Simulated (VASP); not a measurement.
MgCrF6, 8 atoms in the cell. The typed cell holds 8 atoms: a = 5.133 Å, b = 5.047 Å, c = 5.245 Å, α = 117.42°, β = 89.36°, γ = 121.10°. The cell was built by a generator and needn't be a form met in nature.

| Item | Value |
| --- | --- |
| Program | VASP 6.6.1 |
| Task | single point |
| Functional | LDA |
| Potentials or basis | VASP PAW LDA potentials, release 64 (Cr_pv, F, Mg) |
| Cutoff | 520 eV |
| k mesh | 4 × 5 × 4 |
| Occupations | fermi-dirac, width 0.014 eV |
| Spin | no spin polarisation |
| Hubbard terms | Cr d U = 2.17 eV |
| Dipole correction | no |
| Further INCAR settings | ALGO = Normal; EDIFF = 1e-06; NBANDS = 38 |

Potentials or basis: VASP PAW LDA potentials, release 64 (Cr_pv, F, Mg).

Run with:

```bash
$ cat potpaw_LDA.64/Cr_pv/POTCAR potpaw_LDA.64/F/POTCAR potpaw_LDA.64/Mg/POTCAR > POTCAR
$ mpirun -np 1 vasp_std > vasp.out
```

Hardware: 1 thread of AMD EPYC 9R45 (Zen 5), on a shared host.

Q: How long does it take, and how much memory?

A: Run time: 2.6 min on 1 thread of AMD EPYC 9R45 (Zen 5) (shared host), peak memory 0.25 GiB. Counts: scf iterations 22, k points 42.
